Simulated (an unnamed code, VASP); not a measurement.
# Cross-check of RbSbS3 between VASP and the unnamed code, part 2 of 2

Wanted: the spread between two codes on one cell, functional and k mesh. The cell is generated by rule, not measured, and may not be a known phase. The cell is taken from a series of runs on this material, whose earlier steps may have relaxed, scaled, displaced or heated it; both programs get it as it stands.

VASP 6.6.1 and the unnamed code.

So far: The starting structure; VASP: zone-centre phonons, PBEsol.

## 2. VASP: zone-centre phonons, PBEsol (continued)

Level of this step: PBEsol; plane waves and PAW (Rb_sv, Sb, S); invented cell (VASP).

Numbers of over 12 decimals in the logs are rounded to 6 here.

Parts of OUTCAR (step 2):

```text
ion  position               nearest neighbor table
   1  0.000  0.002  0.002-   4 3.49   5 3.49   4 3.49   5 3.49   4 3.67   5 3.67   4 3.67   5 3.67
                             3 3.94   3 3.94   3 3.94   2 4.18   2 4.18   2 4.43   2 4.43   2 4.43
   2  0.500  0.403  0.403-   4 2.29   5 2.29   3 2.50   3 2.50   1 4.18   1 4.18   1 4.43   1 4.43
                             1 4.43   1 4.43
   3  0.000  0.575  0.575-   2 2.50   2 2.50   1 3.94   1 3.94   1 3.94
   4  0.500  0.517  0.021-   2 2.29   1 3.49   1 3.49   1 3.67   1 3.67
   5  0.500  0.021  0.517-   2 2.29   1 3.49   1 3.49   1 3.67   1 3.67

  LATTYP: Found a base centered orthorhombic cell.
 ALAT       =     7.7614506212
 B/A-ratio  =     1.1887426234
 C/A-ratio  =     0.4976951904

 Subroutine GETGRP returns: Found  4 space group operations
 (whereof  4 operations were pure point group operations)

The static configuration has the point symmetry C_2v.

 Found     78 irreducible k-points:

   k-points           NKPTS =     78   k-points in BZ     NKDIM =     78   number of bands    NBANDS=     22

   dimension x,y,z NGX =    28 NGY =   48 NGZ =   48
   dimension x,y,z NGXF=    56 NGYF=   96 NGZF=   96

   ENCUT  =  500.0 eV  36.75 Ry    6.06 a.u.   7.04 10.99 10.99*2*pi/ulx,y,z

   NELECT =      32.0000    total number of electrons

 k-points in reciprocal lattice and weights: Automatic mesh
   0.00000000  0.00000000  0.00000000       0.003
   0.10000000  0.00000000  0.00000000       0.006
   0.20000000  0.00000000  0.00000000       0.006
   0.30000000  0.00000000  0.00000000       0.006
   0.40000000  0.00000000  0.00000000       0.006
   0.50000000  0.00000000  0.00000000       0.003
   0.00000000  0.16666667 -0.00000000       0.011
   0.10000000  0.16666667 -0.00000000       0.022
   0.20000000  0.16666667 -0.00000000       0.022
[...]
0.50000000 -0.33333333  0.33333333       0.006
[...]
POSITION                                       TOTAL-FORCE (eV/Angst)
 -----------------------------------------------------------------------------------
      0.00000      0.00000      0.01550         0.000000      0.000000      0.002434
      1.93142      0.00000      3.72242         0.000000      0.000000      0.043467
      0.00000      0.00000      5.30249         0.000000      0.000000      0.008952
      1.93142      1.92282      2.48077         0.000000      0.044290     -0.027426
      1.93142     -1.92282      2.48077         0.000000     -0.044290     -0.027426
 -----------------------------------------------------------------------------------
    total drift:                               -0.000000      0.000000      0.000013

 Eigenvectors and eigenvalues of the dynamical matrix
 ----------------------------------------------------

   1 f  =   12.220411 THz    76.783105 2PiTHz  407.629022 cm-1    50.539535 meV
             X         Y         Z           dx          dy          dz
      0.000000  0.000000  0.015496     0.000000    0.001133   -0.000000
      1.931418  0.000000  3.722417    -0.000000    0.529874    0.000000
      0.000000  0.000000  5.302489    -0.000000   -0.024588   -0.000000
      1.931418  1.922821  2.480766    -0.000000   -0.504866    0.323147
      1.931418 -1.922821  2.480766    -0.000000   -0.504866   -0.323147

   2 f  =   11.775203 THz    73.985784 2PiTHz  392.778499 cm-1    48.698305 meV
             X         Y         Z           dx          dy          dz
      0.000000  0.000000  0.015496     0.000000    0.000000    0.001433
      1.931418  0.000000  3.722417    -0.000000    0.000000   -0.411745
      0.000000  0.000000  5.302489    -0.000000   -0.000000    0.126811
      1.931418  1.922821  2.480766    -0.000000   -0.542014    0.336768
      1.931418 -1.922821  2.480766    -0.000000    0.542014    0.336768

   3 f  =    9.136031 THz    57.403373 2PiTHz  304.745178 cm-1    37.783570 meV
             X         Y         Z           dx          dy          dz
      0.000000  0.000000  0.015496    -0.000000   -0.000000   -0.006478
      1.931418  0.000000  3.722417    -0.000000   -0.000000   -0.371427
      0.000000  0.000000  5.302489     0.000000    0.000000    0.878839
      1.931418  1.922821  2.480766    -0.000000    0.199016   -0.072204
      1.931418 -1.922821  2.480766     0.000000   -0.199016   -0.072204

   4 f  =    6.125489 THz    38.487585 2PiTHz  204.324331 cm-1    25.332977 meV
             X         Y         Z           dx          dy          dz
      0.000000  0.000000  0.015496    -0.012030    0.000000   -0.000000
      1.931418  0.000000  3.722417    -0.503336    0.000000    0.000000
      0.000000  0.000000  5.302489     0.858139    0.000000    0.000000
      1.931418  1.922821  2.480766     0.071086    0.000000    0.000000
      1.931418 -1.922821  2.480766     0.071086    0.000000    0.000000

   5 f  =    4.469825 THz    28.084741 2PiTHz  149.097323 cm-1    18.485704 meV
             X         Y         Z           dx          dy          dz
      0.000000  0.000000  0.015496    -0.000000   -0.000000    0.113325
      1.931418  0.000000  3.722417     0.000000   -0.000000    0.307020
      0.000000  0.000000  5.302489    -0.000000    0.000000    0.230434
      1.931418  1.922821  2.480766     0.000000   -0.404198   -0.506480
      1.931418 -1.922821  2.480766     0.000000    0.404198   -0.506480

   6 f  =    3.996144 THz    25.108514 2PiTHz  133.297017 cm-1    16.526716 meV
             X         Y         Z           dx          dy          dz
      0.000000  0.000000  0.015496     0.000000    0.002694   -0.000000
      1.931418  0.000000  3.722417    -0.000000   -0.394856   -0.000000
      0.000000  0.000000  5.302489     0.000000    0.563567   -0.000000
      1.931418  1.922821  2.480766    -0.000000    0.101037    0.503019
      1.931418 -1.922821  2.480766    -0.000000    0.101037   -0.503019

   7 f  =    2.336814 THz    14.682637 2PiTHz   77.947735 cm-1     9.664283 meV
             X         Y         Z           dx          dy          dz
      0.000000  0.000000  0.015496    -0.532492    0.000000   -0.000000
      1.931418  0.000000  3.722417    -0.079760   -0.000000    0.000000
      0.000000  0.000000  5.302489    -0.151360   -0.000000    0.000000
      1.931418  1.922821  2.480766     0.586166   -0.000000    0.000000
      1.931418 -1.922821  2.480766     0.586166   -0.000000    0.000000

   8 f  =    1.969026 THz    12.371756 2PiTHz   65.679642 cm-1     8.143234 meV
             X         Y         Z           dx          dy          dz
      0.000000  0.000000  0.015496     0.000000    0.769701   -0.000000
      1.931418  0.000000  3.722417    -0.000000   -0.387025   -0.000000
      0.000000  0.000000  5.302489    -0.000000    0.123814   -0.000000
      1.931418  1.922821  2.480766    -0.000000   -0.308524   -0.161351
      1.931418 -1.922821  2.480766    -0.000000   -0.308524    0.161351

   9 f  =    1.921400 THz    12.072514 2PiTHz   64.091013 cm-1     7.946269 meV
             X         Y         Z           dx          dy          dz
      0.000000  0.000000  0.015496     0.000000   -0.000000   -0.839818
      1.931418  0.000000  3.722417     0.000000    0.000000    0.443955
      0.000000  0.000000  5.302489     0.000000   -0.000000    0.229938
      1.931418  1.922821  2.480766    -0.000000   -0.056898    0.138319
      1.931418 -1.922821  2.480766     0.000000    0.056898    0.138319

  10 f  =    1.313870 THz     8.255290 2PiTHz   43.825995 cm-1     5.433728 meV
             X         Y         Z           dx          dy          dz
      0.000000  0.000000  0.015496     0.660149   -0.000000   -0.000000
      1.931418  0.000000  3.722417    -0.581952   -0.000000    0.000000
      0.000000  0.000000  5.302489    -0.367347   -0.000000    0.000000
      1.931418  1.922821  2.480766     0.212829   -0.000000    0.000000
      1.931418 -1.922821  2.480766     0.212829    0.000000    0.000000

  11 f  =    1.272850 THz     7.997555 2PiTHz   42.457719 cm-1     5.264084 meV
             X         Y         Z           dx          dy          dz
      0.000000  0.000000  0.015496    -0.000000    0.000000   -0.000000
      1.931418  0.000000  3.722417     0.000000    0.000000   -0.000000
      0.000000  0.000000  5.302489     0.000000    0.000000   -0.000000
      1.931418  1.922821  2.480766     0.707107    0.000000   -0.000000
      1.931418 -1.922821  2.480766    -0.707107    0.000000   -0.000000

  12 f  =    0.014148 THz     0.088893 2PiTHz    0.471916 cm-1     0.058510 meV
             X         Y         Z           dx          dy          dz
      0.000000  0.000000  0.015496    -0.000000    0.524009    0.000000
      1.931418  0.000000  3.722417    -0.000000    0.635917    0.000000
      0.000000  0.000000  5.302489    -0.000000    0.333740    0.000000
      1.931418  1.922821  2.480766    -0.000000    0.323738   -0.003798
      1.931418 -1.922821  2.480766    -0.000000    0.323738    0.003798

  13 f/i=    0.001862 THz     0.011698 2PiTHz    0.062105 cm-1     0.007700 meV
             X         Y         Z           dx          dy          dz
      0.000000  0.000000  0.015496     0.000000   -0.000000    0.530867
      1.931418  0.000000  3.722417     0.000000   -0.000000    0.633364
      0.000000  0.000000  5.302489     0.000000   -0.000000    0.324946
      1.931418  1.922821  2.480766     0.000000    0.000166    0.325146
      1.931418 -1.922821  2.480766     0.000000   -0.000166    0.325146

  14 f/i=    0.003023 THz     0.018995 2PiTHz    0.100840 cm-1     0.012503 meV
             X         Y         Z           dx          dy          dz
      0.000000  0.000000  0.015496     0.529633    0.000000   -0.000000
      1.931418  0.000000  3.722417     0.633738    0.000000   -0.000000
      0.000000  0.000000  5.302489     0.325184    0.000000   -0.000000
      1.931418  1.922821  2.480766     0.325669    0.000000   -0.000000
      1.931418 -1.922821  2.480766     0.325669    0.000000   -0.000000

  15 f/i=    1.255308 THz     7.887335 2PiTHz   41.872577 cm-1     5.191536 meV
             X         Y         Z           dx          dy          dz
      0.000000  0.000000  0.015496     0.000000   -0.364646    0.000000
      1.931418  0.000000  3.722417     0.000000    0.095626    0.000000
      0.000000  0.000000  5.302489     0.000000    0.745033    0.000000
      1.931418  1.922821  2.480766     0.000000   -0.186837   -0.341320
      1.931418 -1.922821  2.480766     0.000000   -0.186837    0.341320

 ELASTIC MODULI CONTR FROM IONIC RELAXATION (kBar)
 Direction    XX          YY          ZZ          XY          YZ          ZX
 --------------------------------------------------------------------------------
 XX        -153.3412     60.0728   -158.2045     -0.0000      0.0000      0.0000
 YY          60.0728  -1025.5974   -292.1677     -0.0000     -0.0000      0.0000
 ZZ        -158.2045   -292.1677   -431.9768     -0.0000      0.0000      0.0000
 XY          -0.0000     -0.0000     -0.0000     -7.1050      0.0000      0.0000
 YZ           0.0000     -0.0000      0.0000      0.0000   -360.4496     -0.0000
 ZX           0.0000      0.0000      0.0000      0.0000     -0.0000   -141.5954
 --------------------------------------------------------------------------------
```

## 3. The unnamed code: zone-centre phonons, PBEsol

The unnamed code runs on its PAW soft_1 files.

The same cell, functional, mesh and smearing now go to the unnamed code, which takes its cutoff from its data sets.

Input file input.yaml:

```yaml
crystal:
  lattice:
    - [3.8628366447, 0.0, 0.0]
    - [0.0, 3.8807253106, 4.6131835866]
    - [0.0, -3.8807253106, 4.6131835866]
  atoms:
    - { symbol: Rb, position: [0.0, 0.0016795367, 0.0016795367] }
    - { symbol: Sb, position: [0.5, 0.4034542579, 0.4034542579] }
    - { symbol: S, position: [0.0, 0.5747103374, 0.5747103374] }
    - { symbol: S, position: [0.5, 0.5166177267, 0.0211379763] }
    - { symbol: S, position: [0.5, 0.0211379763, 0.5166177267] }
kpoints:
  mp_grid: { grid: [10, 6, 6] }
hamiltonian:
  xc: pbesol
  pseudopotentials: { kind: paw, paw: { folder: soft_1 }, xc_functional: pbe }
scf:
  occupations: { method: methfessel_paxton, width: 0.2 }
output:
  eigenvalues: true
phonons:
  method: dfpt
```

The run is started by

```sh
dft run input.yaml --threads 8 --pin off --max-ram 16384MiB --backend cpu --events-out ev --progress --plain --runs-dir out
```

Output:

```text
zone centre: on kpoints.mp_grid the ground state, and the responses unless they are solved on pairs of k-points, stand on 120 of the mesh's 360 k-points, reduced under 2 symmetry operations, with k and −k counted as one. Each operation leaves every solved displacement unchanged or reverses it
Engine: dft, aarch64-unknown-linux-gnu
Pseudopotentials: kind: paw
Pseudopotential: Rb, paw, valence charge 9, recommended cutoff 420 eV (normal), soft_1/Rb.paw
Pseudopotential: Sb, paw, valence charge 15, recommended cutoff 420 eV (normal), soft_1/Sb.paw
Pseudopotential: S, paw, valence charge 6, recommended cutoff 420 eV (normal), soft_1/S.paw
Functional definition: PBEsol
  exchange = pbesol_x
  correlation = pbesol_c
Crystal: 5 atoms, lattice volume = 138.309 Å³
Basis set: ecut = 420 eV, 2687 PW (Γ), exchange–correlation on 54×90×90 points (8 copies of the dense FFT grid, shifted against one another)
Bands: 26, of which v1, the nominal top of the filled ones, is band 21 counted from 1 (20 counted from 0)
Symmetry: 4 space group operations
k-points: 120 of 360 (irreducible under 2 space group operations, time reversal used)
Non-local potential: Rb, projectors of the file, l = 0: 3, l = 1: 2, l = 2: 2
Non-local potential: Sb, projectors of the file, l = 0: 2, l = 1: 2, l = 2: 2, l = 3: 1
Non-local potential: S, projectors of the file, l = 0: 2, l = 1: 2, l = 2: 1
PAW form: soft (Blöchl's): semilocal exchange-correlation on the pseudo side does not see the compensation charge
PAW frozen core: Rb, regenerated for the run's functional, and the local potential with it (the file was generated under x = pbe(κ = 0.804, μ = 0.219515), c = pbe(β = 0.066725))
PAW frozen core: Sb, regenerated for the run's functional, and the local potential with it (the file was generated under x = pbe(κ = 0.804, μ = 0.219515), c = pbe(β = 0.066725))
PAW frozen core: S, regenerated for the run's functional, and the local potential with it (the file was generated under x = pbe(κ = 0.804, μ = 0.219515), c = pbe(β = 0.066725))
PAW one-centre angular grid: Rb, 110 points (default); XC on 64 Gauss nodes
PAW one-centre angular grid: Sb, 590 points (default); XC on 64 Gauss nodes
PAW one-centre angular grid: S, 110 points (default); XC on 64 Gauss nodes
Initial density: superposition of atomic densities (chi_scale 0.1, normalization cell, long waves kept (reshape's long-wave potential 0.02 eV rms))
Initial wavefunctions: pseudopotential atomic-orbital guess
Functional: x = pbesol(κ = 0.804, μ = 0.123457), c = pbesol(β = 0.046)
SCF iter   1: F=—  HF=-12283.773907 eV  |F-HF|=—  |Δ(HF+E_count)|=         —  Δρ=3.55e-2  dr2=4.41e0  ethr=3.10e-3  ⟨swp⟩=6.4  Hψ=16035  notcnv=0
preconditioner: auto → Resta (q_TF=auto, 2.237 Å⁻¹)  ε∞=3.8  [insulator: Δε(μ)=0.586 eV  Ē_g=10.409 eV  σ=0.200 eV  W_gap=1.05  n_scr=30 (ndim 8)  ℏωp=17.3 eV  f_vac=0.000  D(μ)=-0.00/eV (n_scr^D=0)  ε∞_Penn≈3.8]
SCF iter   2: F=—  HF=-12282.498635 eV  |F-HF|=—  |Δ(HF+E_count)|=    1.28e0  S|Δr|=    0.00e0  Δρ=1.83e-2  dr2=1.19e0  ethr=3.10e-3  ⟨swp⟩=3.5  Hψ=6650  notcnv=0  defer=103
SCF iter   3: F=—  HF=-12282.005393 eV  |F-HF|=—  |Δ(HF+E_count)|=   4.93e-1  S|Δr|=    0.00e0  Δρ=5.02e-3  dr2=8.27e-2  ethr=2.83e-3  ⟨swp⟩=4.1  Hψ=7443  notcnv=0  defer=105
SCF iter   4: F=—  HF=-12281.979141 eV  |F-HF|=—  |Δ(HF+E_count)|=   2.63e-2  S|Δr|=    0.00e0  Δρ=1.41e-3  dr2=5.92e-3  ethr=1.97e-4  ⟨swp⟩=2.6  Hψ=5416  notcnv=0  defer=88
SCF iter   5: F=—  HF=-12281.977993 eV  |F-HF|=—  |Δ(HF+E_count)|=   1.15e-3  S|Δr|=    0.00e0  Δρ=4.06e-4  dr2=4.50e-4  ethr=1.41e-5  ⟨swp⟩=2.6  Hψ=5817  notcnv=0  defer=88
SCF iter   6: F=—  HF=-12281.978022 eV  |F-HF|=—  |Δ(HF+E_count)|=   2.92e-5  S|Δr|=    0.00e0  Δρ=9.36e-5  dr2=1.52e-5  ethr=1.07e-6  ⟨swp⟩=2.3  Hψ=5187  notcnv=0  defer=88
SCF iter   7: F=—  HF=-12281.978031 eV  |F-HF|=—  |Δ(HF+E_count)|=   9.03e-6  S|Δr|=    0.00e0  Δρ=2.22e-5  dr2=1.03e-6  ethr=3.63e-8  ⟨swp⟩=2.0  Hψ=5500  notcnv=0  defer=88
SCF iter   8: F=—  HF=-12281.978030 eV  |F-HF|=—  |Δ(HF+E_count)|=   1.36e-6  S|Δr|=    0.00e0  Δρ=5.81e-6  dr2=7.18e-8  ethr=2.45e-9  ⟨swp⟩=2.1  Hψ=5573  notcnv=0  defer=90
SCF iter   9: F=—  HF=-12281.978030 eV  |F-HF|=—  |Δ(HF+E_count)|=   7.47e-8  S|Δr|=    0.00e0  Δρ=1.71e-6  dr2=6.24e-9  ethr=1.71e-10  ⟨swp⟩=2.1  Hψ=5528  notcnv=0  defer=88
SCF iter  10: F=—  HF=-12281.978030 eV  |F-HF|=—  |Δ(HF+E_count)|=   3.00e-9  S|Δr|=    0.00e0  Δρ=4.15e-7  dr2=3.97e-10  ethr=1.49e-11  ⟨swp⟩=2.0  Hψ=5494  notcnv=0  defer=88
SCF iter  11: F=—  HF=-12281.978030 eV  |F-HF|=—  |Δ(HF+E_count)|=  1.96e-10  S|Δr|=    0.00e0  Δρ=1.01e-7  dr2=2.06e-11  ethr=1.00e-12  ⟨swp⟩=3.0  Hψ=5874  notcnv=0  defer=88
SCF iter  12: F=-12281.978030 eV  HF=-12281.978030 eV  |F-HF|=7.28e-12  |Δ(HF+E_count)|=  1.82e-11  S|Δr|=    0.00e0  Δρ=2.47e-8  dr2=9.19e-13  ethr=1.00e-12  ⟨swp⟩=14.9  Hψ=21754  notcnv=0
SCF 1 converged in 12 iterations: F = -12281.978030 eV  dr2 = 9.19e-13
  greatest PAW one-centre occupation: 0.996 electrons in one spin orbital (limit 2), on the Sb atom at site 1 (counted from 0), in its partial waves of l = 2
DFPT response loops at Γ: preconditioner auto → Kerker (q_TF=auto, 2.237 Å⁻¹) (partly filled bands, converged f_vac=0.000); β = 1.00, the filter's whole step (`scf.mixing.beta` (0.50) is not read by the response loops under this deck's `scf.mixing.preconditioner`; to damp them name `kerker` or `kerker_dos`, under which they read `scf.mixing.beta`, and type it under 1.00, their step now; both keys bind the ground state too); Broyden in place of MSR1
SCF converged after 12 iterations
Stability not checked: this state was not tested for a lower state beside it, because cold or Methfessel-Paxton smearing, or corrected tetrahedra, fill the levels in a way that the test cannot read (fill_not_monotonic; see scf.lower_state_search)
Free energy (F): -12281.978030 eV
Harris-Foulkes:  -12281.978030 eV  (|F-HF|=7.28e-12)
Internal energy: -12281.983040 eV  (E = F + TS)
E sigma→0 (E₀):  -12281.979283 eV
Entropy (-TS):   0.005010 eV (1.002 meV/atom)
Fermi energy:    5.114960 eV
--- Per-component energies (eV) ---
  E_band       = -316.687573
  E_kinetic    = 657.721801
  E_local      = -3033.340467  (includes V_loc(G=0)·N_el)
  E_nonlocal   = 687.194898
  E_hartree    = 1133.793541
  E_xc         = -482.614102
  E_vxc        = -464.127448  (∫ρ·V_xc dr)
  E_paw        = -8820.780121  (= ΣΔE_a)
  E_vpaw       = -431.723546  (= ΣTr[D̂ρ^β])
  E_aug_tail   = 0.000115  (compensation charges beyond the density's cutoff)
  E_ewald      = -2424.600079
  E_core_change = 0.641374  (= ΣΔE_core)
  E_smearing   = 0.005010  (= −TS)
  E_closure    = 0.000000  (closes the sum)
  Σ components = -12281.978030   (vs F -12281.978030, Δ=0.00e0)
--- Band table (eV; the first three rows and the last of 120) ---
  k-point 0: bands = [... 17 lower, 4.1153, 4.7937, 4.8717, 4.9822, 5.0106, 7.7841, 8.2729, 8.5827, ... 1 higher]
  k-point 1: bands = [... 17 lower, 4.1104, 4.5816, 4.8293, 5.0447, 5.2673, 7.9689, 8.4329, 8.8395, ... 1 higher]
  k-point 2: bands = [... 17 lower, 3.9641, 4.5232, 4.6174, 5.0361, 5.6252, 8.3412, 8.7418, 9.4282, ... 1 higher]
  k-point 119: bands = [... 17 lower, 3.9041, 4.3977, 4.5672, 4.8039, 5.5405, 7.3036, 7.8723, 9.9546, ... 1 higher]
--- Phonons (Γ-DFPT): 12 representative perturbations + reference, on 120 of 360 k-points (Σ response iterations 36) ---
  k mesh reduced under 2 symmetry operations, with k and −k counted as one. Each operation leaves every solved displacement unchanged or reverses it
  ASR residual: 1.427e-4 → 0.000e0 eV/Å²; symmetrization residual: 3.018e-6 eV/Å²
  ASR residual per site (eV/Å²): 1.43e-4 1.88e-5 1.54e-5 1.11e-5 1.11e-5
  Γ frequencies (cm⁻¹): -41.99 0.00 0.00 0.00 44.17 44.25 63.74 65.30 77.94 133.01 149.45 199.60 300.77 385.47 399.42
  non-analytic LO–TO correction: not included (Born effective charges unavailable; polar crystals: no LO–TO splitting at Γ)
```

Elapsed: 60 s, on 8 threads of Arm Neoverse V2, shared host; peak memory 1.6 GiB.

In the SCF lines HF is the Harris–Foulkes energy and dr2 the Hartree energy of the density residual, in eV; the loop may stop once dr2 is under the threshold and the program's other checks hold. Hψ counts applications of the Hamiltonian.

## 4. Comparison

Known differences besides the potentials themselves: the data sets hold 42 valence electrons in the unnamed code (on its PAW soft_1 files) and 32 in VASP; the cutoff is 420 eV in the unnamed code and 500 eV in VASP; the unnamed code makes its cores anew for this functional, VASP keeps those of its PBE data sets. Total energies have different zeros and are not compared.

Compared:

```csv
quantity,unnamed code,VASP,difference
"optical mode 1 (imaginary, printed as negative) (cm⁻¹)",-42.0,-41.9,-0.1
optical mode 2 (cm⁻¹),44.2,42.5,+1.7
optical mode 3 (cm⁻¹),44.2,43.8,+0.4
optical mode 4 (cm⁻¹),63.7,64.1,-0.55 %
optical mode 5 (cm⁻¹),65.3,65.7,-0.58 %
optical mode 6 (cm⁻¹),77.9,77.9,-0.01 %
optical mode 7 (cm⁻¹),133.0,133.3,-0.22 %
optical mode 8 (cm⁻¹),149.4,149.1,+0.24 %
optical mode 9 (cm⁻¹),199.6,204.3,-2.31 %
optical mode 10 (cm⁻¹),300.8,304.7,-1.30 %
optical mode 11 (cm⁻¹),385.5,392.8,-1.86 %
optical mode 12 (cm⁻¹),399.4,407.6,-2.01 %
```

Modes are paired by rising frequency, not by their patterns, so a pair may set unlike modes beside each other; they are those without the splitting of longitudinal modes.

## 5. Results

* r.m.s. difference of the optical zone-centre modes, each program's sorted by frequency (zone-centre phonons, PBEsol): 3.7 cm⁻¹
* difference in optical mode 9 (zone-centre phonons, PBEsol): -2.3 %

**Reading.** The r.m.s. difference of the optical zone-centre modes, each program's sorted by frequency is 3.7 cm⁻¹ (zone-centre phonons, PBEsol). The data sets hold unlike numbers of valence electrons (42 in the unnamed code and 32 in VASP), so part of the differences may come from the potentials. Among the rows given in per cent, the largest difference of the zone-centre phonons, PBEsol pair is in optical mode 9, -2.3 %. How closely two codes agree says nothing of how well the functional describes the real material.

[Lines on the potential files, build, host, timing and source positions are cut from VASP's logs without a mark.]

[Logs are printed without paths, hosts, clocks, repeated set-up lines and the standing remarks that a program may print on its own settings, such as how far it seeks lower states.]

[Hosts, paths, dates, database ids (printed as entryN), source tags and the programs' standing remarks are cut or masked in the printed files.]

[VASP runs that did not converge can be left out without a line of their own.]
